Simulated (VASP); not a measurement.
## VASP 6.6.1, PBE single-point calculation, KH (strained CsCl)

INCAR

```
ISMEAR = -1
LWAVE = .FALSE.
LREAL = .FALSE.
EDIFF = 1E-7
NBANDS = 12
NSW = 0
LCHARG = .FALSE.
SIGMA = 0.02
IBRION = -1
NELM = 120
PREC = Accurate
ENCUT = 520
LASPH = .TRUE.
ISIF = 2
GGA = PE
```

KPOINTS

```
KPOINTS created by Atomic Simulation Environment
0
Gamma
8 8 8
0 0 0
```

KPOINTS_OPT

```
special points
4
Reciprocal
0.0000000000 0.0000000000 0.0000000000 1
0.0000000000 0.5000000000 0.0000000000 1
0.5000000000 0.5000000000 0.0000000000 1
0.5000000000 0.5000000000 0.5000000000 1
```

POSCAR

```
K  H
 1.0000000000000000
     3.3644112236999999    0.0000000000000000    0.0000000000000000
     0.0000000000000000    3.3644112236999999    0.0000000000000000
     0.0000000000000000    0.0000000000000000    3.2961136758000000
 K   H
   1   1
Cartesian
  0.0000000000000000  0.0000000000000000  0.0000000000000000
  1.6822056118499999  1.6822056118499999  1.6480568378999998
```

VASP ran with the recommended PBE PAW datasets (10 valence electrons in the cell).

Command

```
mpirun -np 1 vasp_std
```

OSZICAR

```
N       E                     dE             d eps       ncg     rms          rms(c)
DAV:   1     0.547803978289E+02    0.54780E+02   -0.48150E+03  1800   0.767E+02
DAV:   2    -0.347488463373E+01   -0.58255E+02   -0.56262E+02  2104   0.209E+02
DAV:   3    -0.523945911146E+01   -0.17646E+01   -0.17613E+01  2556   0.291E+01
DAV:   4    -0.528595964352E+01   -0.46501E-01   -0.46491E-01  2340   0.421E+00
DAV:   5    -0.528765440119E+01   -0.16948E-02   -0.16947E-02  2612   0.623E-01    0.419E+00
DAV:   6    -0.478150774778E+01    0.50615E+00   -0.39341E-01  1928   0.295E+00    0.312E+00
DAV:   7    -0.465316341253E+01    0.12834E+00   -0.38654E-01  1984   0.257E+00    0.157E+00
DAV:   8    -0.466052754381E+01   -0.73641E-02   -0.22071E-02  2024   0.117E+00    0.220E-01
DAV:   9    -0.466108344758E+01   -0.55590E-03   -0.43198E-03  2084   0.329E-01    0.151E-01
DAV:  10    -0.466087042865E+01    0.21302E-03   -0.52921E-04  2036   0.112E-01    0.410E-02
DAV:  11    -0.466087412777E+01   -0.36991E-05   -0.39521E-05  2284   0.275E-02    0.615E-03
DAV:  12    -0.466087452983E+01   -0.40206E-06   -0.51112E-06  2120   0.142E-02    0.280E-03
DAV:  13    -0.466087438153E+01    0.14830E-06   -0.33185E-07  2160   0.325E-03    0.849E-04
DAV:  14    -0.466087426291E+01    0.11862E-06   -0.38789E-08  1048   0.143E-03    0.225E-04
DAV:  15    -0.466087428168E+01   -0.18775E-07   -0.63583E-09   968   0.462E-04
   1 F= -.46608743E+01 E0= -.46608743E+01  d E =-.613772E-13
       N       E                     dE             ncg
DAV:   1     0.119008706311E+04   -0.14888E+04       96
DAV:   2     0.979942246372E+03   -0.21014E+03      104
DAV:   3     0.973934851538E+03   -0.60074E+01      152
DAV:   4     0.973692544421E+03   -0.24231E+00      128
DAV:   5     0.973690555302E+03   -0.19891E-02      140
DAV:   6     0.973690504518E+03   -0.50785E-04      132
DAV:   7     0.973690504322E+03   -0.19594E-06      132
DAV:   8     0.973690504321E+03   -0.85674E-09      108
```

From OUTCAR

```
k-points           NKPTS =     75   k-points in BZ     NKDIM =     75   number of bands    NBANDS=     12

   NELECT =      10.0000    total number of electrons

   dimension x,y,z NGX =    28 NGY =   28 NGZ =   28
   dimension x,y,z NGXF=    56 NGYF=   56 NGZF=   56

  energy-cutoff  :      520.00
  volume of cell :       37.31
      direct lattice vectors                 reciprocal lattice vectors
     3.364411224  0.000000000  0.000000000     0.297228827  0.000000000  0.000000000
     0.000000000  3.364411224  0.000000000     0.000000000  0.297228827  0.000000000
     0.000000000  0.000000000  3.296113676     0.000000000  0.000000000  0.303387595

 k-points in reciprocal lattice and weights: KPOINTS created by Atomic Simulation Env
   0.00000000  0.00000000  0.00000000       0.002
   0.12500000  0.00000000  0.00000000       0.008
   0.25000000  0.00000000  0.00000000       0.008
   0.37500000  0.00000000  0.00000000       0.008
   0.50000000  0.00000000  0.00000000       0.004
   0.12500000  0.12500000  0.00000000       0.008
   0.25000000  0.12500000  0.00000000       0.016
   0.37500000  0.12500000  0.00000000       0.016
   ...

 E-fermi :   0.6913

 k-point     1 :       0.0000    0.0000    0.0000
  band No.  band energies     occupation
      1     -30.3440      2.00000
      2     -13.4714      2.00000
      3     -13.4714      2.00000
      4     -13.4312      2.00000
      5      -3.3082      2.00000
      6       4.9238      0.00000
      7       4.9684      0.00000
      8       8.5198      0.00000
      9      10.1222      0.00000
     10      10.2474      0.00000
     11      10.2474      0.00000
     12      11.9636      0.00000

 k-point     2 :       0.1250    0.0000    0.0000
  band No.  band energies     occupation
      1     -30.3325      2.00000
      2     -13.5884      2.00000
      3     -13.4614      2.00000
      4     -13.4216      2.00000
      5      -3.0877      2.00000
      6       4.9382      0.00000
      7       5.0639      0.00000
      8       8.0023      0.00000
      9       9.3825      0.00000
     10       9.5862      0.00000
     11      10.2835      0.00000
     12      12.4983      0.00000

 k-point     3 :       0.2500    0.0000    0.0000
  band No.  band energies     occupation
      1     -30.3047      2.00000
      2     -13.8589      2.00000
      3     -13.4373      2.00000
      4     -13.3985      2.00000
      5      -2.4983      2.00000
      6       4.2702      0.00000
      7       5.3445      0.00000
      8       8.1545      0.00000
      9       8.3853      0.00000
     10       8.6301      0.00000
     11      10.3726      0.00000
     12      13.0451      0.00000

 k-point     4 :       0.3750    0.0000    0.0000
  band No.  band energies     occupation
      1     -30.2766      2.00000
      2     -14.1145      2.00000
      3     -13.4130      2.00000
      4     -13.3752      2.00000
      5      -1.7513      2.00000
      6       3.0606      0.00000
      7       5.6695      0.00000
      8       7.7048      0.00000
      9       7.9647      0.00000
     10       9.5688      0.00000
     11      10.4648      0.00000
     12      12.7794      0.00000

 k-point     5 :       0.5000    0.0000    0.0000
  band No.  band energies     occupation
      1     -30.2649      2.00000
      2     -14.2165      2.00000
      3     -13.4029      2.00000
      4     -13.3655      2.00000
      5      -1.3376      2.00000
      6       2.4422      0.00000
      7       5.8216      0.00000
      8       7.4670      0.00000
      9       7.7310      0.00000
     10      10.5040      0.00000
     11      11.0460      0.00000
     12      11.7830      0.00000

 k-point     6 :       0.1250    0.1250    0.0000
  band No.  band energies     occupation
      1     -30.3212      2.00000
      2     -13.5902      2.00000
      3     -13.5625      2.00000
      4     -13.4122      2.00000
      5      -2.8853      2.00000
      6       5.0541      0.00000
      7       5.1168      0.00000
      8       7.3651      0.00000
      9       9.4310      0.00000
     10       9.4526      0.00000
     11       9.9449      0.00000
     12      11.7797      0.00000

 k-point     7 :       0.2500    0.1250    0.0000
  band No.  band energies     occupation
      1     -30.2936      2.00000
      2     -13.8435      2.00000
      3     -13.5458      2.00000
      4     -13.3894      2.00000
      5      -2.3502      2.00000
      6       4.4365      0.00000
      7       5.4257      0.00000
      8       7.2825      0.00000
      9       8.6840      0.00000
     10       8.9597      0.00000
     11       9.9343      0.00000
     12      12.0311      0.00000

 k-point     8 :       0.3750    0.1250    0.0000
  band No.  band energies     occupation
      1     -30.2658      2.00000
      2     -14.0943      2.00000
      3     -13.5172      2.00000
      4     -13.3664      2.00000
      5      -1.6920      2.00000
      6       3.3030      0.00000
      7       5.7950      0.00000
      8       7.3320      0.00000
      9       8.0565      0.00000
     10       9.5267      0.00000
     11      10.0543      0.00000
     12      12.1841      0.00000

 k-point     9 :       0.5000    0.1250    0.0000
  band No.  band energies     occupation
      1     -30.2542      2.00000
      2     -14.1946      2.00000
      3     -13.5052      2.00000
      4     -13.3568      2.00000
      5      -1.3447      2.00000
      6       2.7538      0.00000
      7       5.9972      0.00000
      8       7.1250      0.00000
      9       7.8305      0.00000
     10      10.1105      0.00000
     11      10.5893      0.00000
     12      11.7466      0.00000

 k-point    10 :       0.2500    0.2500    0.0000
  band No.  band energies     occupation
      1     -30.2667      2.00000
      2     -13.8276      2.00000
      3     -13.7761      2.00000
      4     -13.3673      2.00000
      5      -1.9766      2.00000
      6       4.4604      0.00000
      7       5.5798      0.00000
      8       6.9045      0.00000
      9       8.6882      0.00000
     10       8.9783      0.00000
     11       9.2996      0.00000
     12      11.4245      0.00000

 k-point    11 :       0.3750    0.2500    0.0000
  band No.  band energies     occupation
      1     -30.2394      2.00000
      2     -14.0453      2.00000
      3     -13.7599      2.00000
      4     -13.3450      2.00000
      5      -1.5627      2.00000
      6       3.8878      0.00000
      7       5.9689      0.00000
      8       6.9099      0.00000
      9       8.2923      0.00000
     10       9.1715      0.00000
     11       9.2823      0.00000
     12      11.5015      0.00000

 k-point    12 :       0.5000    0.2500    0.0000
  band No.  band energies     occupation
      1     -30.2281      2.00000
      2     -14.1412      2.00000
      3     -13.7439      2.00000
      4     -13.3358      2.00000
      5      -1.3711      2.00000
      6       3.5743      0.00000
      7       6.3917      0.00000
      8       6.5560      0.00000
      9       8.0918      0.00000
     10       9.3525      0.00000
     11       9.6106      0.00000
     12      11.5918      0.00000

 k-point    13 :       0.3750    0.3750    0.0000
  band No.  band energies     occupation
      1     -30.2128      2.00000
      2     -14.0056      2.00000
      3     -13.9813      2.00000
      4     -13.3235      2.00000
      5      -1.4523      2.00000
      6       4.4409      0.00000
      7       6.0150      0.00000
      8       6.7915      0.00000
      9       8.4964      0.00000
     10       8.7424      0.00000
     11       8.7879      0.00000
     12      11.3575      0.00000

 k-point    14 :       0.5000    0.3750    0.0000
  band No.  band energies     occupation
      1     -30.2017      2.00000
      2     -14.0868      2.00000
      3     -13.9722      2.00000
      4     -13.3146      2.00000
      5      -1.4122      2.00000
      6       4.6364      0.00000
      7       6.2379      0.00000
      8       6.5175      0.00000
      9       8.3919      0.00000
     10       8.7013      0.00000
     11       8.7510      0.00000
     12      11.4431      0.00000

 k-point    15 :       0.5000    0.5000    0.0000
  band No.  band energies     occupation
      1     -30.1908      2.00000
      2     -14.0640      2.00000
      3     -14.0640      2.00000
      4     -13.3058      2.00000
      5      -1.4337      2.00000
      6       5.4061      0.00000
      7       6.1754      0.00000
      8       6.1754      0.00000
      9       8.3184      0.00000
     10       8.5313      0.00000
     11       8.5313      0.00000
     12      11.4829      0.00000

 ...

  Total        0.1502304      0.1502304      0.4589925      0.0000000      0.0000000      0.0000000
  in kB        6.4513142      6.4513142     19.7104185      0.0000000      0.0000000      0.0000000
  external PRESSURE =      10.8710156 kB  Pullay stress =       0.0000000 kB

 POSITION                                       TOTAL-FORCE (eV/Angst)
 -----------------------------------------------------------------------------------
      0.00000      0.00000      0.00000         0.000000      0.000000      0.000000
      1.68221      1.68221      1.64806         0.000000      0.000000      0.000000
 -----------------------------------------------------------------------------------
    total drift:                               -0.000000      0.000000     -0.000000

  FREE ENERGIE OF THE ION-ELECTRON SYSTEM (eV)
  ---------------------------------------------------
  free  energy   TOTEN  =        -4.6608742817 eV

  energy  without entropy=       -4.6608742817  energy(sigma->0) =       -4.66087428
```

```yaml
gap_between_bands_v_and_c: 2.23 eV
least_direct_gap: 3.58 eV
pressure: 1.1 GPa
```

Band v is the last that the valence electrons fill when counted band by band, and c is the next.

The run took about 13 s on one core of a shared host (Intel Xeon 6975P-C) and held 0.17 GiB at most.
